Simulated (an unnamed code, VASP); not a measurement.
**SnSe2 in two plane-wave programs**

Wanted: the spread between two codes on one cell, functional and k mesh. The cell is taken from a series of runs on this material, whose earlier steps may have relaxed, scaled, displaced or heated it; both programs get it as it stands.

Calculated with the unnamed code; plane waves, with VASP 6.6.1 beside it; PBE.

## (1) The structure

The cell holds 9 atoms: 3 Sn and 6 Se. Its edges and angles: a = 3.794 Å, b = 10.038 Å, c = 30.460 Å, α = 90.0°, β = 90.0°, γ = 79.1°. It derives from SnSe2. Vacuum lies along c.

## (2) the unnamed code: single point, PBE, pair 1

The unnamed code runs on its PAW soft_1 files.

A single point takes one fixed geometry, so differences don't come from the geometry; what else differs is listed under the comparison.

Input file input.yaml:

```yaml
crystal:
  lattice:
    - [3.7941949, 0.0, 0.0]
    - [1.89709745, 9.857607511, 0.0]
    - [0.0, 0.0, 30.46]
  atoms:
    - { symbol: Sn, position: [0.8888888889, 0.2222222222, 0.3282994091] }
    - { symbol: Sn, position: [0.2222222222, 0.5555555556, 0.3282994091] }
    - { symbol: Sn, position: [0.5555555556, 0.8888888889, 0.3282994091] }
    - { symbol: Se, position: [0.3864611289, 0.1111111111, 0.384945277] }
    - { symbol: Se, position: [0.785636307, 0.4444444444, 0.384945277] }
    - { symbol: Se, position: [0.1612361825, 0.7777777778, 0.384945277] }
    - { symbol: Se, position: [0.50242776, 0.1111111111, 0.2716535412] }
    - { symbol: Se, position: [0.7699192486, 0.4444444444, 0.2716535412] }
    - { symbol: Se, position: [0.0609860397, 0.7777777778, 0.2716535412] }
  periodic: [true, true, false]
kpoints:
  mp_grid: { grid: [10, 10, 1] }
hamiltonian:
  xc: pbe
  pseudopotentials: { kind: paw, paw: { folder: soft_1 } }
scf:
  occupations: { method: gaussian, width: 0.1 }
output:
  forces: true
  stress: true
  eigenvalues: true
```

Started as:

```console
dft run input.yaml --threads 4 --pin off --max-ram 16384MiB --backend cpu --events-out ev --progress --plain --runs-dir out
```

Numbers of over 12 decimals in the logs are rounded to 6 here.

Output:

```text
Engine: dft, aarch64-unknown-linux-gnu
Pseudopotentials: kind: paw
Pseudopotential: Sn, paw, valence charge 14, recommended cutoff 420 eV (normal), soft_1/Sn.paw
Pseudopotential: Se, paw, valence charge 16, recommended cutoff 420 eV (normal), soft_1/Se.paw
Functional definition: PBE
  parameter kappa = 0.804
  parameter beta = 0.066725
  exchange = pbe_x(kappa = kappa, mu = beta*pi^2/3)
  correlation = pbe_c(beta = beta)
Crystal: 9 atoms, lattice volume = 1139.255 Å³
Basis set: ecut = 420 eV, 22335 PW (Γ), exchange–correlation on 54×144×432 points (8 copies of the dense FFT grid, shifted against one another)
Bands: 83, of which v1, the nominal top of the filled ones, is band 69 counted from 1 (68 counted from 0)
Symmetry: 2 space group operations
Space group: C2 (ITA 5), of the structure as read, at distance tolerance 1.0e-4 Å
k-points: 31 of 100 (time reversal used)
Non-local potential: Sn, projectors of the file, l = 0: 2, l = 1: 2, l = 2: 2, l = 3: 1
Non-local potential: Se, projectors of the file, l = 0: 2, l = 1: 2, l = 2: 3, l = 3: 1
PAW form: soft (Blöchl's): semilocal exchange-correlation on the pseudo side does not see the compensation charge
PAW one-centre angular grid: Sn, 590 points (default); XC on 64 Gauss nodes
PAW one-centre angular grid: Se, 590 points (default); XC on 64 Gauss nodes
Initial density: superposition of atomic densities (neutral atoms: chi_scale 0, normalization atom)
Initial wavefunctions: pseudopotential atomic-orbital guess
Functional: x = pbe(κ = 0.804, μ = 0.219515), c = pbe(β = 0.066725)
iter 1 solved again at ethr=2.93e-3 eV; its pass at ethr=3.10e-3 eV (dr2=4.05e0 eV) is discarded
SCF iter   1: F=—  HF=-50889.265699 eV  |F-HF|=—  |Δ(HF+E_count)|=         —  Δρ=1.40e-2  dr2=4.08e0  ethr=2.93e-3  ⟨swp⟩=2.6  Hψ=14999  notcnv=0  defer=3
preconditioner: auto → Resta (q_TF=auto, 1.919 Å⁻¹)  ε∞=1.7  [insulator: Δε(μ)=0.481 eV  Ē_g=9.322 eV  σ=0.100 eV  W_gap=1.00  n_scr=120 (ndim 8)  ℏωp=7.6 eV  f_vac=0.762  D(μ)=0.00/eV (n_scr^D=0)  ε∞_Penn≈1.7  vacuum switching on, ρ_ref=6.3e-3 e/Å³]
SCF iter   2: F=—  HF=-50888.247438 eV  |F-HF|=—  |Δ(HF+E_count)|=    1.02e0  Δρ=6.02e-3  dr2=6.27e-1  ethr=2.93e-3  ⟨swp⟩=4.6  Hψ=4979  notcnv=0
preconditioner: auto → LDOS  [insulator: Δε(μ)=0.131 eV  Ē_g=9.054 eV  σ=0.100 eV  W_gap=0.64  n_scr=120 (ndim 8)  ℏωp=7.6 eV  f_vac=0.763  D(μ)=0.50/eV (n_scr^D=2)  ε∞_Penn≈1.7  β→1.0]
SCF iter   3: F=—  HF=-50888.289743 eV  |F-HF|=—  |Δ(HF+E_count)|=   4.23e-2  Δρ=3.53e-3  dr2=7.22e-1  ethr=4.54e-4  ⟨swp⟩=4.5  Hψ=6365  notcnv=0  defer=230
SCF iter   4: F=—  HF=-50888.134316 eV  |F-HF|=—  |Δ(HF+E_count)|=   1.55e-1  Δρ=9.02e-4  dr2=1.45e-2  ethr=4.54e-4  ⟨swp⟩=3.0  Hψ=3369  notcnv=0  defer=230
SCF iter   5: F=—  HF=-50888.131278 eV  |F-HF|=—  |Δ(HF+E_count)|=   3.04e-3  Δρ=1.69e-4  dr2=4.41e-4  ethr=1.05e-5  ⟨swp⟩=4.4  Hψ=5205  notcnv=0  defer=222
SCF iter   6: F=—  HF=-50888.131337 eV  |F-HF|=—  |Δ(HF+E_count)|=   5.89e-5  Δρ=5.56e-5  dr2=2.76e-5  ethr=3.20e-7  ⟨swp⟩=3.3  Hψ=5107  notcnv=0  defer=222
SCF iter   7: F=—  HF=-50888.131407 eV  |F-HF|=—  |Δ(HF+E_count)|=   7.00e-5  Δρ=2.76e-5  dr2=5.23e-5  ethr=2.00e-8  ⟨swp⟩=3.1  Hψ=5028  notcnv=0  defer=222
SCF iter   8: F=—  HF=-50888.131398 eV  |F-HF|=—  |Δ(HF+E_count)|=   8.75e-6  Δρ=6.56e-6  dr2=1.45e-6  ethr=2.00e-8  ⟨swp⟩=3.2  Hψ=3692  notcnv=0  defer=222
SCF iter   9: F=-50888.131398 eV  HF=-50888.131398 eV  |F-HF|=7.78e-8  |Δ(HF+E_count)|=   3.72e-7  Δρ=1.80e-6  dr2=4.92e-8  ethr=7.25e-11  ⟨swp⟩=20.3  Hψ=18958  notcnv=0
SCF 1 converged in 9 iterations: F = -50888.131398 eV  dr2 = 4.92e-8
  greatest PAW one-centre occupation: 1.000 electrons in one spin orbital (limit 2), on the Se atom at site 6 (counted from 0), in its partial waves of l = 2
SCF converged after 9 iterations
Free energy (F): -50888.131398 eV
Harris-Foulkes:  -50888.131398 eV  (|F-HF|=7.78e-8)
Internal energy: -50888.129181 eV  (E = F + TS)
E sigma→0 (E₀):  -50888.130290 eV
Entropy (-TS):   -0.002216 eV (-0.246 meV/atom)
Fermi energy:    -5.504802 eV
--- Per-component energies (eV) ---
  E_band       = -4506.524500
  E_kinetic    = 1164.045068
  E_local      = -289832.028248  (includes V_loc(G=0)·N_el)
  E_nonlocal   = -1690.694997
  E_hartree    = 144368.549350
  E_xc         = -883.094540
  E_vxc        = -776.383845  (∫ρ·V_xc dr)
  E_paw        = -25894.418787  (= ΣΔE_a)
  E_vpaw       = -2108.536553  (= ΣTr[D̂ρ^β])
  E_aug_tail   = -0.001337  (compensation charges beyond the density's cutoff)
  E_ewald      = 121879.514310
  E_smearing   = -0.002216  (= −TS)
  E_closure    = -0.000000  (closes the sum)
  Σ components = -50888.131398   (vs F -50888.131398, Δ=0.00e0)
--- Forces (eV/Å), atoms counted from 1 ---
  atom   1  Sn    -0.00000000     0.25662724     0.00000000
  atom   2  Sn    -0.00000000    -0.01271005     0.00000000
  atom   3  Sn    -0.00000000     0.13460642     0.00000000
  atom   4  Se     0.03683815    -0.09578096    -0.02621785
  atom   5  Se     0.02632742    -0.02849594    -0.01343222
  atom   6  Se     0.00910815    -0.06498657    -0.05193754
  atom   7  Se    -0.03683815    -0.09578096     0.02621785
  atom   8  Se    -0.02632742    -0.02849594     0.01343222
  atom   9  Se    -0.00910815    -0.06498657     0.05193754
  max |Σ_I F_I| component: 3.35e-6 eV/Å
--- 2D stress c σ (N/m, compression-positive) ---
        0.490055       0.000000       0.000000
        0.000000       0.227935       0.000000
        0.000000       0.000000       0.000000
  P = ½ c Tr σ = 0.3590 N/m
--- Band table (eV; the first three rows and the last of 31) ---
  k-point 0: bands = [... 65 lower, -6.1766, -6.1271, -5.7976, -5.5637, -5.0744, -4.9187, -4.7761, -2.8616, ... 10 higher]
  k-point 1: bands = [... 65 lower, -6.1641, -6.1483, -5.8016, -5.6395, -5.0577, -4.9287, -4.6604, -2.9422, ... 10 higher]
  k-point 2: bands = [... 65 lower, -6.1486, -6.1301, -5.8429, -5.8104, -5.1754, -4.7125, -4.4937, -3.0342, ... 10 higher]
  k-point 30: bands = [... 65 lower, -6.4978, -6.2953, -6.2342, -6.0805, -5.2781, -5.1026, -4.6349, -3.1254, ... 10 higher]
  ° read free of the cell's end (the report's vacuum.weakly_bound_levels)
```

Elapsed: 1.7 min, on 4 threads of Arm Neoverse V1, shared host; peak memory 3 GiB.

## (3) VASP: single point, PBE, pair 1

The same cell, functional, mesh and smearing now go to VASP, with its own data sets.

Lines of VASP's logs that name or quote its potential files are left out.

Input file INCAR:

```
SYSTEM = SnSe2
PREC = Accurate
ENCUT = 400
EDIFF = 1E-06
NELM = 120
ISMEAR = 0
SIGMA = 0.1
LREAL = .FALSE.
ALGO = Normal
GGA = PE
NBANDS = 48
LORBIT = 11
LWAVE = .FALSE.
LCHARG = .FALSE.
ISIF = 2
LDIPOL = .TRUE.
IDIPOL = 3
DIPOL = 0.5 0.5 0.328
LVHAR = .TRUE.
LASPH = .TRUE.
GGA_COMPAT = .FALSE.
EFERMI = MIDGAP
NELMDL = -8
KPAR = 2
```

Input file POSCAR:

```
SnSe2
1.0
    3.7941949000      0.0000000000      0.0000000000
    1.8970974500      9.8576075110      0.0000000000
    0.0000000000      0.0000000000     30.4600000000
Sn Se
3 6
Direct
    0.8888888889      0.2222222222      0.3282994091
    0.2222222222      0.5555555556      0.3282994091
    0.5555555556      0.8888888889      0.3282994091
    0.3864611289      0.1111111111      0.3849452770
    0.7856363070      0.4444444444      0.3849452770
    0.1612361825      0.7777777778      0.3849452770
    0.5024277600      0.1111111111      0.2716535412
    0.7699192486      0.4444444444      0.2716535412
    0.0609860397      0.7777777778      0.2716535412
```

Input file KPOINTS:

```
Automatic mesh
0
Gamma
10 10 1
0 0 0
```

PAW data sets: Sn_d and Se (PBE family, release 64).

Started as:

```console
mpirun -np 2 vasp_std
```

Output:

```text
[banner, memory and clock lines left out]
running    2 mpi-ranks, on    1 nodes
 distrk:  each k-point on    1 cores,    2 groups
 distr:  one band on    1 cores,    1 groups

 POSCAR found type information on POSCAR SnSe
 POSCAR found :  2 types and       9 ions
 LDA part: xc-table for (Slater+PW92), standard interpolation
 POSCAR, INCAR and KPOINTS ok, starting setup
 FFT: planning ... GRIDC
 FFT: planning ... GRID_SOFT
 FFT: planning ... GRID
 WAVECAR not read
 entering main loop
       N       E                     dE             d eps       ncg     rms          rms(c)
DAV:   1     0.592634277558E+03    0.59263E+03   -0.26957E+04  3624   0.100E+03
DAV:   2     0.525220719817E+02   -0.54011E+03   -0.53079E+03  4128   0.248E+02
DAV:   3    -0.304427913038E+02   -0.82965E+02   -0.82147E+02  3640   0.113E+02
DAV:   4    -0.342690837383E+02   -0.38263E+01   -0.38067E+01  3640   0.286E+01
DAV:   5    -0.343742542614E+02   -0.10517E+00   -0.10509E+00  3888   0.452E+00
DAV:   6    -0.343778103370E+02   -0.35561E-02   -0.35555E-02  4112   0.851E-01
DAV:   7    -0.343779315969E+02   -0.12126E-03   -0.12125E-03  4288   0.143E-01
DAV:   8    -0.343779347841E+02   -0.31872E-05   -0.31871E-05  4392   0.219E-02    0.801E+00
DAV:   9    -0.333485159679E+02    0.10294E+01   -0.18938E+00  4056   0.100E+01    0.514E+00
DAV:  10    -0.332804560241E+02    0.68060E-01   -0.78841E-01  3832   0.362E+00    0.995E-01
DAV:  11    -0.332737829693E+02    0.66731E-02   -0.67745E-02  3904   0.183E+00    0.517E-01
DAV:  12    -0.332747215208E+02   -0.93855E-03   -0.72473E-03  3576   0.388E-01    0.147E-01
DAV:  13    -0.332748590138E+02   -0.13749E-03   -0.66274E-04  3920   0.196E-01    0.690E-02
DAV:  14    -0.332749988059E+02   -0.13979E-03   -0.31105E-04  3712   0.868E-02    0.197E-02
[...]
DAV:  18    -0.332753124097E+02   -0.12202E-03   -0.11339E-05  2880   0.895E-03    0.330E-03
DAV:  19    -0.332753465530E+02   -0.34143E-04   -0.22287E-06  2608   0.452E-03    0.300E-03
DAV:  20    -0.332753654729E+02   -0.18920E-04   -0.57166E-07  2392   0.249E-03    0.745E-04
DAV:  21    -0.332753743472E+02   -0.88744E-05   -0.18792E-07  2240   0.179E-03    0.504E-04
DAV:  22    -0.332753803947E+02   -0.60475E-05   -0.10027E-07  2240   0.145E-03    0.446E-04
DAV:  23    -0.332753839354E+02   -0.35407E-05   -0.66944E-08  2232   0.115E-03    0.371E-04
DAV:  24    -0.332753861003E+02   -0.21649E-05   -0.60297E-08  2224   0.844E-04    0.167E-04
DAV:  25    -0.332753868801E+02   -0.77979E-06   -0.17089E-08  2232   0.720E-04
   1 F= -.33275387E+02 E0= -.33274269E+02  d E =-.223543E-02
```

Hardware: 2 MPI ranks of Intel Xeon Platinum 8375C at 2.90GHz (Ice Lake), shared host.

Parts of OUTCAR (step 3):

```text
ion  position               nearest neighbor table
   1  0.889  0.222  0.328-   7 2.64   4 2.64   8 2.79   5 2.79   7 2.94   4 2.94
   2  0.222  0.556  0.328-   8 2.77   5 2.77   9 2.79   6 2.79   8 2.81   5 2.81
   3  0.556  0.889  0.328-   9 2.66   6 2.66   7 2.80   4 2.80   6 2.92   9 2.92
   4  0.386  0.111  0.385-   1 2.64   3 2.80   1 2.94
   5  0.786  0.444  0.385-   2 2.77   1 2.79   2 2.81
   6  0.161  0.778  0.385-   3 2.66   2 2.79   3 2.92
   7  0.502  0.111  0.272-   1 2.64   3 2.80   1 2.94
   8  0.770  0.444  0.272-   2 2.77   1 2.79   2 2.81
   9  0.061  0.778  0.272-   3 2.66   2 2.79   3 2.92

  LATTYP: Found a base centered orthorhombic cell.
 ALAT       =     3.7941949000
 B/A-ratio  =     5.1961524227
 C/A-ratio  =     8.0280535931

 Subroutine GETGRP returns: Found  2 space group operations
 (whereof  1 operations were pure point group operations)

The static configuration has the point symmetry C_1 .
 The point group associated with its full space group is C_2 .

 Found     31 irreducible k-points:

   k-points           NKPTS =     31   k-points in BZ     NKDIM =     31   number of bands    NBANDS=     48

   dimension x,y,z NGX =    28 NGY =   70 NGZ =  200
   dimension x,y,z NGXF=    56 NGYF=  140 NGZF=  400

   ENCUT  =  400.0 eV  29.40 Ry    5.42 a.u.   6.19 16.37 49.67*2*pi/ulx,y,z

   NELECT =      78.0000    total number of electrons

 k-points in reciprocal lattice and weights: Automatic mesh
   0.00000000  0.00000000  0.00000000       0.010
   0.10000000 -0.00000000  0.00000000       0.040
   0.20000000 -0.00000000  0.00000000       0.040
   0.30000000 -0.00000000  0.00000000       0.040
   0.40000000 -0.00000000  0.00000000       0.040
   0.50000000  0.00000000  0.00000000       0.020
   0.00000000  0.10000000  0.00000000       0.020
   0.20000000  0.10000000  0.00000000       0.020
   0.30000000  0.10000000  0.00000000       0.040
[...]
-0.10000000  0.40000000  0.00000000       0.040
   0.00000000  0.50000000  0.00000000       0.010

 dipolmoment           0.000000      0.000000      0.000002 electrons x Angstroem

 average (electrostatic) potential at core
       1-110.8896       2-110.8642       3-110.8895       4 -61.4151       5 -61.3447
       6 -61.3985       7 -61.4151       8 -61.3446       9 -61.3985

 E-fermi :  -3.4293

 k-point     1 :       0.0000    0.0000    0.0000
  band No.  band energies     occupation
    ...
     35      -4.1523      2.00000
     36      -4.1012      2.00000
     37      -4.0526      2.00000
     38      -3.7223      1.99997
     39      -3.4877      1.59120
     40      -3.0029      0.00000
     41      -2.8443      0.00000
     42      -2.7003      0.00000
     43      -0.7891      0.00000
     44      -0.7143      0.00000
    ...

 k-point     2 :       0.1000   -0.0000    0.0000
  band No.  band energies     occupation
    ...
     35      -4.3629      2.00000
     36      -4.2212      2.00000
     37      -4.1715      2.00000
     38      -4.0352      2.00000
     39      -3.5626      1.94065
     40      -2.6711      0.00000
     41      -2.5175      0.00000
     42      -2.4605      0.00000
     43      -0.5842      0.00000
     44      -0.4472      0.00000
    ...

 k-point     3 :       0.2000   -0.0000    0.0000
  band No.  band energies     occupation
    ...
     35      -4.6761      2.00000
     36      -4.5861      2.00000
     37      -4.2567      2.00000
     38      -4.1091      2.00000
     39      -3.7608      2.00000
     40      -2.5429      0.00000
     41      -2.3039      0.00000
     42      -2.1173      0.00000
     43      -0.5408      0.00000
     44      -0.2879      0.00000
    ...

  Total        1.1564806      0.5434810     -0.2537630      0.0000000      0.0000000      0.2520666
  in kB        1.6264019      0.7643177     -0.3568763      0.0000000      0.0000000      0.3544906
  external PRESSURE =       0.6779478 kB  Pullay stress =       0.0000000 kB

  energy-cutoff  :      400.00
  volume of cell :     1139.26
      direct lattice vectors                 reciprocal lattice vectors
     3.794194900  0.000000000  0.000000000     0.263560525 -0.050722247  0.000000000
     1.897097450  9.857607511  0.000000000     0.000000000  0.101444493  0.000000000
     0.000000000  0.000000000 30.460000000     0.000000000  0.000000000  0.032829941

 POSITION                                       TOTAL-FORCE (eV/Angst)
 -----------------------------------------------------------------------------------
      3.79419      2.19058     10.00000        -0.000000      0.256523      0.000000
      1.89710      5.47645     10.00000         0.000000     -0.012103      0.000000
      3.79419      8.76232     10.00000         0.000000      0.134273      0.000000
      1.67710      1.09529     11.72543         0.036256     -0.095836     -0.011976
      3.82401      4.38116     11.72543         0.026674     -0.028409      0.001320
      2.08728      7.66703     11.72543         0.009908     -0.065102     -0.037758
      2.11710      1.09529      8.27457        -0.036256     -0.095836      0.011976
      3.76438      4.38116      8.27457        -0.026674     -0.028409     -0.001320
      1.70691      7.66703      8.27457        -0.009908     -0.065102      0.037758
 -----------------------------------------------------------------------------------
    total drift:                                0.000016      0.000190     -0.000119

  FREE ENERGIE OF THE ION-ELECTRON SYSTEM (eV)
  ---------------------------------------------------
  free  energy   TOTEN  =       -33.2753868801 eV

  energy  without entropy=      -33.2731514493  energy(sigma->0) =      -33.27426916

 vacuum level on the upper side and lower side of the slab         2.076         2.076

 total charge
# of ion       s       p       d       tot
------------------------------------------
    1        1.089   0.962  10.064  12.115
    2        1.085   0.943  10.061  12.088
    3        1.090   0.952  10.063  12.105
    4        1.489   2.273   0.024   3.787
    5        1.489   2.274   0.023   3.786
    6        1.489   2.273   0.024   3.786
    7        1.489   2.273   0.024   3.787
    8        1.489   2.274   0.023   3.786
    9        1.489   2.273   0.024   3.786
--------------------------------------------------
tot         12.200  16.497  30.331  59.027

[... 3 further parts left out ...]
```

The gap is under twice the smearing width, so the edge states are partly filled and the run can't tell a small gap from a semimetal.

## (4) Side by side

Known differences besides the potentials themselves: the unnamed code cuts the interaction across the vacuum, VASP repeats the sheet with a dipole correction (LDIPOL); the data sets hold 138 valence electrons in the unnamed code (on its PAW soft_1 files) and 78 in VASP; the cutoff is 420 eV in the unnamed code and 400 eV in VASP. Total energies have different zeros and are not compared.

Forces (eV/Å; atoms numbered as in POSCAR):

```csv
atom,"unnamed code x, y, z","VASP x, y, z"
Sn1,"0.000, 0.257, 0.000","0.000, 0.257, 0.000"
Sn2,"0.000, -0.013, 0.000","0.000, -0.012, 0.000"
Sn3,"0.000, 0.135, 0.000","0.000, 0.134, 0.000"
Se4,"0.037, -0.096, -0.026","0.036, -0.096, -0.012"
Se5,"0.026, -0.028, -0.013","0.027, -0.028, 0.001"
Se6,"0.009, -0.065, -0.052","0.010, -0.065, -0.038"
Se7,"-0.037, -0.096, 0.026","-0.036, -0.096, 0.012"
Se8,"-0.026, -0.028, 0.013","-0.027, -0.028, -0.001"
Se9,"-0.009, -0.065, 0.052","-0.010, -0.065, 0.038"
```

The forces differ by 6.8 meV/Å r.m.s., which is 10.2 % of the r.m.s. force of 0.067 eV/Å (both taken over all components). Where the cell holds vacuum, a pressure given here is an average over it and none of the material.

[end of part 1 of 2]

[Lines on the potential files, build, host, timing and source positions are cut from VASP's logs without a mark.]

[Logs are printed without paths, hosts, clocks, repeated set-up lines and the standing remarks that a program may print on its own settings, such as how far it seeks lower states.]

[Hosts, paths, dates, database ids (printed as entryN), source tags and the programs' standing remarks are cut or masked in the printed files.]

[VASP runs that did not converge can be left out without a line of their own.]
